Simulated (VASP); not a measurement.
Computed with PBEsol GGA, VASP's PBE PAW potentials (set 64) (plane waves; VASP 6.6.1).

VASP input:

INCAR:
```
! general
SYSTEM   = RuSi
PREC     = Accurate
ENCUT    = 400
LREAL    = F
LASPH    = T

! electronic loop
EDIFF    = 1E-8
NELM     = 100
ALGO     = Normal
LMAXMIX  = 4

! smearing
ISMEAR   = 0
SIGMA    = 0.01

! functional
GGA      = PS

! ions
IBRION   = 8
NSW      = 1

! output
LWAVE    = F
LCHARG   = F

! other
LEPSILON = T
```

### POSCAR
```
RuSi
1
    4.6869299071     0.0000000000     0.0000000000
   -0.0000000000     4.6869299071     0.0000000000
    0.0000000000    -0.0000000000     4.6869299071
Si Ru
4 4
Direct
  0.1616285518   0.3383714482   0.6616285518
  0.6616285518   0.1616285518   0.3383714482
  0.8383714482   0.8383714482   0.8383714482
  0.3383714482   0.6616285518   0.1616285518
  0.8686156567   0.6313843433   0.3686156567
  0.3686156567   0.8686156567   0.6313843433
  0.1313843433   0.1313843433   0.1313843433
  0.6313843433   0.3686156567   0.8686156567
```

KPOINTS:
```
kpoints
0
gamma
  6 6 6
```

POTCAR, in this order: Si Ru_pv (PBE.64 set). Program: vasp_std.

The resulting files:

### OUTCAR
```
 ion  position               nearest neighbor table
   1  0.162  0.338  0.662-   5 2.38   6 2.41   7 2.41   8 2.41   6 2.67   7 2.67   8 2.67   2 2.91
                             4 2.91   3 2.91   3 2.91   2 2.91   4 2.91
   2  0.662  0.162  0.338-   6 2.38   5 2.41   7 2.41   8 2.41   8 2.67   5 2.67   7 2.67   1 2.91
                             3 2.91   4 2.91   3 2.91   1 2.91   4 2.91
   3  0.838  0.838  0.838-   7 2.38   6 2.41   5 2.41   8 2.41   8 2.67   5 2.67   6 2.67   2 2.91
                             4 2.91   1 2.91   2 2.91   1 2.91   4 2.91
   4  0.338  0.662  0.162-   8 2.38   6 2.41   7 2.41   5 2.41   5 2.67   6 2.67   7 2.67   1 2.91
                             1 2.91   2 2.91   2 2.91   3 2.91   3 2.91
   5  0.869  0.631  0.369-   1 2.38   2 2.41   3 2.41   4 2.41   2 2.67   3 2.67   4 2.67   8 2.87
                             6 2.87   8 2.87   7 2.87   7 2.87   6 2.87
   6  0.369  0.869  0.631-   2 2.38   1 2.41   3 2.41   4 2.41   4 2.67   1 2.67   3 2.67   8 2.87
                             7 2.87   5 2.87   8 2.87   7 2.87   5 2.87
   7  0.131  0.131  0.131-   3 2.38   2 2.41   1 2.41   4 2.41   4 2.67   1 2.67   2 2.67   5 2.87
                             6 2.87   8 2.87   6 2.87   5 2.87   8 2.87
   8  0.631  0.369  0.869-   4 2.38   2 2.41   3 2.41   1 2.41   1 2.67   2 2.67   3 2.67   7 2.87
                             5 2.87   5 2.87   6 2.87   6 2.87   7 2.87
  LATTYP: Found a simple cubic cell.
 ALAT       =     4.6869299071
 Subroutine PRICEL returns:
 Original cell was already a primitive cell.
 Subroutine GETGRP returns: Found 12 space group operations
The static configuration has the point symmetry C_3 .
 The point group associated with its full space group is T   .
The dynamic configuration has the point symmetry C_3 .
 Subroutine INISYM returns: Found 12 space group operations
 Subroutine IBZKPT returns following result:
 Found     24 irreducible k-points:

 Following reciprocal coordinates:
            Coordinates               Weight
  0.000000  0.000000  0.000000      1.000000
  0.166667  0.000000  0.000000      6.000000
  0.333333  0.000000  0.000000      6.000000
  0.500000  0.000000  0.000000      3.000000
  0.166667  0.166667  0.000000     12.000000
  0.333333  0.166667  0.000000     12.000000
 -0.166667  0.333333  0.000000     12.000000
  0.500000  0.166667  0.000000      6.000000
 -0.166667  0.500000  0.000000      6.000000
  0.333333  0.333333  0.000000     12.000000
  0.500000  0.333333  0.000000      6.000000
 -0.333333  0.500000  0.000000      6.000000
  0.500000  0.500000  0.000000      3.000000
  0.166667  0.166667  0.166667      8.000000
  0.333333  0.166667  0.166667     24.000000
  0.500000  0.166667  0.166667     12.000000
  0.333333  0.333333  0.166667     24.000000
  0.500000  0.333333  0.166667     12.000000
 -0.333333  0.500000  0.166667     12.000000
  0.500000  0.500000  0.166667      6.000000
  0.333333  0.333333  0.333333      8.000000
  0.500000  0.333333  0.333333     12.000000
  0.500000  0.500000  0.333333      6.000000
  0.500000  0.500000  0.500000      1.000000
 Subroutine IBZKPT_HF returns following result:
   k-points           NKPTS =     24   k-points in BZ     NKDIM =     24   number of bands    NBANDS=     43
   number of dos      NEDOS =    301   number of ions     NIONS =      8
   total plane-waves  NPLWV =  32768
   dimension x,y,z NGX =    32 NGY =   32 NGZ =   32
   dimension x,y,z NGXF=    64 NGYF=   64 NGZF=   64
   ions per type =               4   4
   PREC   = accura    normal or accurate (medium, high low for compatibility)
   ISTART =      0    job   : 0-new  1-cont  2-samecut
   ICHARG =      2    charge: 1-file 2-atom 10-const
   ISPIN  =      1    spin polarized calculation?
   LNONCOLLINEAR =      F non collinear calculations
   LSORBIT =      F    spin-orbit coupling
   INIWAV =      1    electr: 0-lowe 1-rand  2-diag
   ENCUT  =  400.0 eV  29.40 Ry    5.42 a.u.   7.64  7.64  7.64*2*pi/ulx,y,z
   NELM   =    100;   NELMIN=  2; NELMDL= -5     # of ELM steps
   EDIFF  = 0.1E-07   stopping-criterion for ELM
   LREAL  =      F    real-space projection
   NLSPLINE    = F    spline interpolate recip. space projectors
   LMAXMIX     =    4 max onsite mixed and CHGCAR
...
```

**OUTCAR**
```


 HEAD OF MICROSCOPIC STATIC DIELECTRIC TENSOR (INDEPENDENT PARTICLE, excluding Hartree and local field effects)
 ------------------------------------------------------
          54.224589     0.000000     0.000000
           0.000000    54.224589     0.000000
          -0.000000     0.000000    54.224589
 ------------------------------------------------------

 MACROSCOPIC STATIC DIELECTRIC TENSOR (including local field effects in DFT)
 ------------------------------------------------------
          50.683319    -0.000000     0.000000
          -0.000000    50.683319    -0.000000
           0.000000     0.000000    50.683319
 ------------------------------------------------------

 PIEZOELECTRIC TENSOR (including local field effects)  for field in x, y, z        (e  Angst)
          XX          YY          ZZ          XY          YZ          ZX
  --------------------------------------------------------------------------------
  x     0.00000     0.00000    -0.00000     0.00000     2.46096     0.00000
  y     0.00000    -0.00000     0.00000     0.00000     0.00000     2.46096
  z     0.00000    -0.00000    -0.00000     2.46096     0.00000     0.00000

 PIEZOELECTRIC TENSOR (including local field effects)  for field in x, y, z        (C/m^2)
          XX          YY          ZZ          XY          YZ          ZX
  --------------------------------------------------------------------------------
  x     0.00000     0.00000    -0.00000     0.00000     0.38296     0.00000
  y     0.00000    -0.00000     0.00000     0.00000     0.00000     0.38296
  z     0.00000    -0.00000    -0.00000     0.38296     0.00000     0.00000

 BORN EFFECTIVE CHARGES (including local field effects) (in |e|, cummulative output)
 ---------------------------------------------------------------------------------
 ion    1
    1     4.35097    -0.33204    -0.27129
    2     0.27129     4.35097    -0.33204
    3     0.33204     0.27129     4.35097
 ion    2
    1     4.35097     0.33204     0.27129
    2    -0.27129     4.35097    -0.33204
    3    -0.33204     0.27129     4.35097
 ion    3
    1     4.35097     0.33204    -0.27129
    2    -0.27129     4.35097     0.33204
    3     0.33204    -0.27129     4.35097
 ion    4
    1     4.35097    -0.33204     0.27129
    2     0.27129     4.35097     0.33204
    3    -0.33204    -0.27129     4.35097
 ion    5
    1    -4.35097    -0.70644     0.08521
    2    -0.08521    -4.35097    -0.70644
    3     0.70644    -0.08521    -4.35097
 ion    6
    1    -4.35097     0.70644    -0.08521
    2     0.08521    -4.35097    -0.70644
    3    -0.70644    -0.08521    -4.35097
 ion    7
    1    -4.35097     0.70644     0.08521
    2     0.08521    -4.35097     0.70644
    3     0.70644     0.08521    -4.35097
 ion    8
    1    -4.35097    -0.70644    -0.08521
    2    -0.08521    -4.35097     0.70644
    3    -0.70644     0.08521    -4.35097
```
(Selected blocks of OUTCAR.)

The dielectric response may not be converged in the k-mesh; for small gaps it tends to come out too large.

The compound is RuSi in the B20 structure. It was relaxed first.
